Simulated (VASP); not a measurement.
# Si (a cell with a defect) in VASP: single point with PBE

Aim: the single point of Si (a cell with a defect) with PBE.

All numbers are computed with VASP 6.6.1; they aren't measurements. Logs are shortened: lines on timing, memory, paths and dates and some standing lists are left out, and cuts for length are marked.

## (1) The cell of the first run

The cell holds a defect, 63 atoms: a = 10.860 Å, b = 10.860 Å, c = 10.860 Å, α = 90.00°, β = 90.00°, γ = 90.00°.

## (2) Single point, PBE

Contents of INCAR:

```
SYSTEM = Si
PREC = Accurate ; ENCUT = 520
EDIFF = 1E-6 ; ISMEAR = 0
SIGMA = 0.05 ; LREAL = Auto
LASPH = .TRUE. ; NELM = 80
ALGO = Normal ; ISIF = 2
LWAVE = .FALSE. ; LCHARG = .FALSE.
GGA = PE ; NBANDS = 163
NELECT = 254.0
```

Contents of KPOINTS:

```
regular mesh
0
G
  1 1 1
  0 0 0
```

Contents of POSCAR:

```
Si
1.0
   10.8600000000      0.0000000000      0.0000000000
    0.0000000000     10.8600000000      0.0000000000
    0.0000000000      0.0000000000     10.8600000000
Si
63
Direct
    0.4994524292     -0.0011274119      0.0001873145
    0.6291075646      0.1160913042      0.1297997852
    0.7425976864      0.2497290069      0.0048823452
    0.8733593320      0.3746475580      0.1246688176
    0.7546958295     -0.0080628338      0.2554153841
    0.8760106860      0.1264787919      0.3766655724
   -0.0008360640      0.0063603130      0.0004045698
    0.1279414876      0.1295181392      0.1267948096
    0.2559582021      0.2494129456     -0.0038434655
    0.4135458879      0.3716081549      0.0862802071
    0.6182016006      0.6250144184      0.1189815011
    0.7481889849      0.7513105664      0.0022358440
    0.8800673134      0.8733688613      0.1244273041
    0.2501979567     -0.0000161394      0.2514571745
    0.3741985115      0.1309640685      0.3727278316
    0.5042604680      0.2498411590      0.2432017073
    0.6239873281      0.3746557149      0.3740834342
    0.7463646147      0.5001222656      0.2470834271
    0.8738913013      0.6253947940      0.3745374422
    0.4997027921      0.0063518896      0.4997861459
    0.6260800557      0.1294286325      0.6285690286
    0.7498541904      0.2529155339      0.5013812772
    0.8685393304      0.3788280731      0.6312584698
    0.7507723322     -0.0000543800      0.7508805388
    0.8721399752      0.1308892702      0.8748487133
   -0.0008026790      0.4990154128      0.0000550213
    0.1300595102      0.6218301769      0.1226974612
    0.2483912366      0.7533057422     -0.0020843663
    0.3745254921      0.8752696327      0.1249949846
    0.0007150310      0.2529830910      0.2505629618
    0.1305006473      0.3788953421      0.3693322476
    0.2687976817      0.4915034283      0.2299315644
    0.3764395866      0.6210772315      0.3688292179
    0.5015423309      0.7513497352      0.2489479782
    0.6237452128      0.8733501296      0.3808060511
   -0.0002957698     -0.0000549553      0.5004062018
    0.1236965362      0.1264745538      0.6243804154
    0.2489117334      0.2536502405      0.4996544241
    0.3757391607      0.3751349731      0.6270304394
    0.4993150278      0.4990246842      0.4998659595
    0.6219318691      0.6218087647      0.6307716796
    0.7480266537      0.7466126446      0.5040384111
    0.8748146988      0.8738194188      0.6247453072
    0.2447796984     -0.0081617992      0.7454913997
    0.3702880300      0.1161535986      0.8709731681
    0.4954561721      0.2493220356      0.7565038476
    0.5857134787      0.3713567564      0.9140122320
    0.7291962562      0.4915181346      0.7695606686
    0.8681405729      0.6210556516      0.8771966515
    0.0033480848      0.7466987896      0.2487122743
    0.1240625955      0.8738636408      0.3755273155
    0.0005324375      0.5010229742      0.5013241762
    0.1276973263      0.6245012382      0.6284251767
    0.2502491664      0.7459255002      0.4958336872
    0.3747426322      0.8740833725      0.6175275030
   -0.0009825055      0.2536677165      0.7496100293
    0.1263727579      0.3751465459      0.8764689841
    0.2562586658      0.5011886027      0.7569543779
    0.3828011083      0.6305385224      0.8834798469
    0.4972144390      0.7533605716      0.7490761982
    0.6242734963      0.8752991449      0.8752515860
   -0.0048695022      0.7459357291      0.7509821525
    0.1168598326      0.8740645314      0.8754843847
```

Potentials or basis: VASP PAW PBE potentials, release 64 (Si).

The run is started by

```sh
cat potpaw_PBE.64/Si/POTCAR > POTCAR
mpirun -np 1 vasp_gam > vasp.out
```

OUTCAR:

```text
SYSTEM = Si
   PREC = Accurate
   ENCUT = 520
   EDIFF = 1E-6
   ISMEAR = 0
   LREAL = Auto
   LASPH = .TRUE.
   NELM = 80
   ISIF = 2
   GGA = PE
   NELECT = 254.0

 ion  position               nearest neighbor table
   1  0.499  0.999  0.000-  61 2.34  29 2.34  45 2.36   2 2.36
   2  0.629  0.116  0.130-  16 2.34   3 2.34   5 2.35   1 2.36
   3  0.743  0.250  0.005-   2 2.34   4 2.36  47 2.37  25 2.37
   4  0.873  0.375  0.125-  26 2.35  18 2.35  30 2.35   3 2.36
   5  0.755  0.992  0.255-  35 2.35  13 2.35   2 2.35   6 2.37
   6  0.876  0.126  0.377-  36 2.34  22 2.37  30 2.37   5 2.37
   7  0.999  0.006  0.000-  63 2.35  13 2.36  25 2.36   8 2.37
   8  0.128  0.130  0.127-  30 2.35  14 2.36   7 2.37   9 2.38
   9  0.256  0.249  0.996-  45 2.34  57 2.35   8 2.38  10 2.38
  10  0.414  0.372  0.086-  16 2.37   9 2.38  32 2.57  47 2.64
  11  0.618  0.625  0.119-  34 2.34  12 2.34  18 2.39
  12  0.748  0.751  0.002-  11 2.34  61 2.35  49 2.35  13 2.36
  13  0.880  0.873  0.124-  50 2.35   5 2.35  12 2.36   7 2.36
  14  0.250  1.000  0.251-  29 2.35  51 2.36  15 2.36   8 2.36
  15  0.374  0.131  0.373-  38 2.35  14 2.36  20 2.36  16 2.37
  16  0.504  0.250  0.243-   2 2.34  17 2.36  10 2.37  15 2.37
  17  0.624  0.375  0.374-  40 2.35  18 2.35  22 2.35  16 2.36
[... 39 lines left out ...]
  57  0.126  0.375  0.876-  26 2.35   9 2.35  58 2.36  56 2.36
  58  0.256  0.501  0.757-  57 2.36  39 2.36  53 2.39  59 2.40
  59  0.383  0.631  0.883-  28 2.34  60 2.34  58 2.40
  60  0.497  0.753  0.749-  59 2.34  41 2.35  55 2.35  61 2.35
  61  0.624  0.875  0.875-   1 2.34  12 2.35  60 2.35  24 2.35
  62  0.995  0.746  0.751-  63 2.35  43 2.35  53 2.36  49 2.37
  63  0.117  0.874  0.875-  62 2.35  28 2.35   7 2.35  44 2.36

  LATTYP: Found a simple cubic cell.
 ALAT       =    10.8600000000

  Lattice vectors:

 A1 = (  10.8600000000,   0.0000000000,   0.0000000000)
 A2 = (   0.0000000000,  10.8600000000,   0.0000000000)
 A3 = (   0.0000000000,   0.0000000000,  10.8600000000)

Analysis of symmetry for initial positions (statically):
=====================================================================
 Subroutine PRICEL returns:
 Original cell was already a primitive cell.

 Routine SETGRP: Setting up the symmetry group for a
 simple cubic supercell.

 Subroutine GETGRP returns: Found  1 space group operations
 (whereof  1 operations were pure point group operations)
 out of a pool of 48 trial point group operations.

The static configuration has the point symmetry C_1 .

Analysis of symmetry for dynamics (positions and initial velocities):
=====================================================================
 Subroutine PRICEL returns:
 Original cell was already a primitive cell.

 Routine SETGRP: Setting up the symmetry group for a
 simple cubic supercell.

 Subroutine GETGRP returns: Found  1 space group operations
 (whereof  1 operations were pure point group operations)
 out of a pool of 48 trial point group operations.

The dynamic configuration has the point symmetry C_1 .

 Subroutine INISYM returns: Found  1 space group operations
 (whereof  1 operations are pure point group operations),
 and found     1 'primitive' translations

----------------------------------------------------------------------------------------

                                     Primitive cell

  volume of cell :    1280.8241

  direct lattice vectors                    reciprocal lattice vectors
    10.860000000  0.000000000  0.000000000     0.092081031  0.000000000  0.000000000
     0.000000000 10.860000000  0.000000000     0.000000000  0.092081031  0.000000000
     0.000000000  0.000000000 10.860000000     0.000000000  0.000000000  0.092081031

  length of vectors
    10.860000000 10.860000000 10.860000000     0.092081031  0.092081031  0.092081031

  position of ions in fractional coordinates (direct lattice)
     0.499452429  0.998872588  0.000187315
     0.629107565  0.116091304  0.129799785
     0.742597686  0.249729007  0.004882345
     0.873359332  0.374647558  0.124668818
     0.754695830  0.991937166  0.255415384
     0.876010686  0.126478792  0.376665572
[... 55 lines left out ...]
     0.995130498  0.745935729  0.750982153
     0.116859833  0.874064531  0.875484385

  ion indices of the primitive-cell ions
   primitive index   ion index
                 1           1
                 2           2
                 3           3
                 4           4
                 5           5
                 6           6
[... 55 lines left out ...]
                62          62
                63          63

----------------------------------------------------------------------------------------

 KPOINTS: regular mesh

Automatic generation of k-mesh.
 Grid dimensions read from file:
 generate k-points for:    1    1    1

 Generating k-lattice:

  Cartesian coordinates                     Fractional coordinates (reciprocal lattice)
     0.092081031  0.000000000  0.000000000     1.000000000  0.000000000  0.000000000
     0.000000000  0.092081031  0.000000000     0.000000000  1.000000000  0.000000000
     0.000000000  0.000000000  0.092081031     0.000000000  0.000000000  1.000000000

  Length of vectors
     0.092081031  0.092081031  0.092081031

  Shift w.r.t. Gamma in fractional coordinates (k-lattice)
     0.000000000  0.000000000  0.000000000

 Subroutine IBZKPT returns following result:
 ===========================================

 Found      1 irreducible k-points:

 Following reciprocal coordinates:
            Coordinates               Weight
  0.000000  0.000000  0.000000      1.000000
   k-points           NKPTS =      1   k-points in BZ     NKDIM =      1   number of bands    NBANDS=    163
   number of dos      NEDOS =    301   number of ions     NIONS =     63
   total plane-waves  NPLWV = 592704
   dimension x,y,z NGX =    84 NGY =   84 NGZ =   84
   dimension x,y,z NGXF=   168 NGYF=  168 NGZF=  168
   ions per type =              63
   NGX,Y,Z   is equivalent  to a cutoff of  12.86, 12.86, 12.86 a.u.
   NGXF,Y,Z  is equivalent  to a cutoff of  25.72, 25.72, 25.72 a.u.
 SYSTEM =  Si
   PREC   = accura    normal or accurate (medium, high low for compatibility)
   ISTART =      0    job   : 0-new  1-cont  2-samecut
   ICHARG =      2    charge: 1-file 2-atom 10-const
   ISPIN  =      1    spin polarized calculation?
   LNONCOLLINEAR =      F non collinear calculations
   LSORBIT =      F    spin-orbit coupling
   LASPH  =      T    aspherical Exc in radial PAW
   ENCUT  =  520.0 eV  38.22 Ry    6.18 a.u.  20.19 20.19 20.19*2*pi/ulx,y,z
   NELM   =     80;   NELMIN=  2; NELMDL= -5     # of ELM steps
   EDIFF  = 0.1E-05   stopping-criterion for ELM
   LREAL  =      T    real-space projection
   EDIFFG = 0.1E-04   stopping-criterion for IOM
   NSW    =      0    number of steps for IOM
   IBRION =     -1    ionic relax: 0-MD 1-quasi-New 2-CG
   NFREE  =      0    steps in history (QN), initial steepest desc. (CG)
   ISIF   =      2    stress and relaxation
   ISYM   =      2    0-nonsym 1-usesym 2-fastsym
   POTIM  = 0.5000    time-step for ionic-motion
   TEBEG  =    0.0;   TEEND  =   0.0 temperature during run
   PSTRESS=    0.0 pullay stress
   NELECT =     254.0000    total number of electrons
   NUPDOWN=      -1.0000    fix difference up-down
   EMIN   =  10.00;   EMAX   =-10.00  energy-range for DOS
   EFERMI =   0.00;   METHOD = LEGACY
   ISMEAR =     0;   SIGMA  =   0.05  broadening in eV -4-tet -1-fermi 0-gaus
   EFERMI_NEDOS =   21; number of points for ismear=-14 and -15
   IALGO  =     38    algorithm
   IMIX   =      4    mixing-type and parameters
     AMIX     =   0.40;   BMIX     =  1.00
     AMIX_MAG =   1.60;   BMIX_MAG =  1.00
  volume/ion in A,a.u.               =      20.33       137.20
  Fermi-wavevector in a.u.,A,eV,Ry     =   0.954677  1.804077 12.400449  0.911407
  Thomas-Fermi vector in A             =   2.083445
   LORBIT       =      0    0 simple, 1 ext, 2 COOP (PROOUT), +10 PAW based schemes
   GGA     = PE    functional components
   LHFCALC =     F    Hartree Fock is set to
   AEXX    =    0.0000 exact exchange contribution
   IVDW    =     0    specifies the selected vdW correction
   LEPSILON=     F    determine dielectric tensor
   LRPA    =     F    only Hartree local field effects (RPA)
 non-spin polarized calculation
 Gauss-broadening in eV      SIGMA  =   0.05
  energy-cutoff  :      520.00
  volume of cell :     1280.82
 maximum number of plane-waves:     17229
 NGX is ok and might be reduce to    84
   NGX = 41   NGY = 41   NGZ = 41

 number of electron     253.9999993 magnetization

 Free energy of the ion-electron system (eV)
  ---------------------------------------------------
  ext. energy  EPLUGINS =         0.00000000
  ---------------------------------------------------
  free energy    TOTEN  =      -319.53748328 eV

  energy without entropy =     -319.48765684  energy(sigma->0) =     -319.51257006

 E-fermi :   6.2531     XC(G=0):  -9.3822

 val. band max:        6.2354410316   @ k =   0.0000   0.0000   0.0000
 cond. band min:       6.2707007896   @ k =   0.0000   0.0000   0.0000
 fundamental gap:      0.0352597580
 Fermi energy:         6.2530703943

 k-point     1 :       0.0000    0.0000    0.0000
  band No.  band energies     occupation
      1      -6.2025      2.00000
      2      -5.1806      2.00000
      3      -5.1582      2.00000
      4      -5.1332      2.00000
      5      -5.1289      2.00000
      6      -5.0953      2.00000
[... 131 lines left out ...]
    138       6.9074      0.00000
    139       6.9275      0.00000
 [bands above 139 left out]

------------------------ aborting loop because EDIFF is reached ----------------------------------------

  FORCE on cell =-STRESS in cart. coord.  units (eV):
  Direction    XX          YY          ZZ          XY          YZ          ZX
  --------------------------------------------------------------------------------------
  -------------------------------------------------------------------------------------
  Total       23.8470906     36.1040775     23.8599978     -1.5742877     -1.4968871      4.8798222
  in kB       29.8302235     45.1624360     29.8463692     -1.9692698     -1.8724497      6.1041487
  external PRESSURE =      34.9463429 kB  Pullay stress =       0.0000000 kB

 VOLUME and BASIS-vectors are now :
 -----------------------------------------------------------------------------
  energy-cutoff  :      520.00
  volume of cell :     1280.82
      direct lattice vectors                 reciprocal lattice vectors
    10.860000000  0.000000000  0.000000000     0.092081031  0.000000000  0.000000000
     0.000000000 10.860000000  0.000000000     0.000000000  0.092081031  0.000000000
     0.000000000  0.000000000 10.860000000     0.000000000  0.000000000  0.092081031

 POSITION                                       TOTAL-FORCE (eV/Angst)
 -----------------------------------------------------------------------------------
      5.42405     10.84776      0.00203         0.000346      0.000809     -0.002095
      6.83211      1.26075      1.40963         0.000643     -0.004945     -0.000303
      8.06461      2.71206      0.05302        -0.003279      0.002134      0.002287
      9.48468      4.06867      1.35390        -0.001706     -0.000227     -0.000140
      8.19600     10.77244      2.77381        -0.001468      0.000158     -0.002433
      9.51348      1.37356      4.09059        -0.001297      0.002294     -0.000431
[... 55 lines left out ...]
     10.80712      8.10086      8.15567         0.000746      0.002066      0.001100
      1.26910      9.49234      9.50776         0.003118     -0.002089      0.005204
 -----------------------------------------------------------------------------------
    total drift:                               -0.018853      0.010805      0.002041

  FREE ENERGIE OF THE ION-ELECTRON SYSTEM (eV)
  ---------------------------------------------------
  free  energy   TOTEN  =      -319.5374832789 eV

  energy  without entropy=     -319.4876568413  energy(sigma->0) =     -319.51257006
```

Run time: 5.6 min. Hardware: 1 thread of Intel Xeon Platinum 8488C (Sapphire Rapids), shared host; peak memory 1 GiB.

What came out:

- Free energy: -319.5375 eV
- Largest force: 0.019 eV/Å

Forces on the atoms (eV/Å):
```
Si   0.000  0.001 -0.002
Si   0.001 -0.005  0.000
Si  -0.003  0.002  0.002
Si  -0.002  0.000  0.000
Si  -0.001  0.000 -0.002
Si  -0.001  0.002  0.000
Si  -0.002 -0.004  0.002
Si   0.000  0.002 -0.007
Si   0.001  0.005  0.002
Si  -0.014 -0.001  0.012
Si   0.002 -0.005  0.001
Si   0.001  0.001  0.001
Si  -0.006 -0.002 -0.006
Si   0.002 -0.001 -0.001
Si   0.006  0.000 -0.003
Si  -0.001  0.002 -0.004
Si  -0.002 -0.001 -0.001
Si   0.001 -0.001  0.000
Si  -0.006 -0.004 -0.002
Si  -0.003 -0.005  0.001
Si  -0.004  0.002  0.001
Si  -0.001  0.004  0.003
Si  -0.001  0.001  0.002
Si  -0.001  0.000  0.003
Si  -0.001  0.001  0.004
Si   0.001  0.000  0.000
Si   0.001 -0.002  0.001
Si  -0.001  0.003  0.001
Si   0.004  0.000  0.000
Si   0.001  0.003 -0.001
Si   0.002 -0.001 -0.002
Si   0.003  0.005 -0.002
Si  -0.001 -0.003  0.000
Si  -0.004  0.001 -0.002
Si  -0.003 -0.003 -0.006
Si  -0.002  0.000  0.004
Si   0.002  0.002  0.003
Si  -0.002  0.005  0.000
Si   0.002  0.000  0.001
Si   0.001 -0.001  0.001
Si   0.005 -0.001  0.001
Si  -0.002  0.001  0.000
Si   0.001 -0.006  0.000
Si   0.003  0.001  0.004
Si   0.001 -0.007 -0.001
Si  -0.001  0.001  0.000
Si   0.012  0.006 -0.008
Si   0.000  0.005 -0.002
Si   0.000 -0.002 -0.004
Si   0.000  0.000 -0.002
Si   0.000 -0.005  0.001
Si   0.001  0.006 -0.002
Si   0.003 -0.006  0.002
Si   0.002  0.002  0.000
Si   0.006 -0.001  0.004
Si  -0.003  0.005 -0.001
Si   0.002 -0.001  0.003
Si   0.000 -0.001  0.000
Si  -0.001 -0.002 -0.001
Si  -0.001  0.003 -0.001
Si   0.001  0.000 -0.001
Si   0.001  0.002  0.001
Si   0.003 -0.002  0.005
```

Caveat: the k points lie up to 0.58 Å⁻¹ apart; the cell carries a net charge on a neutralising background, which shifts energy and pressure; the cell is charged against a uniform background, so pressure and absolute levels hang on convention.
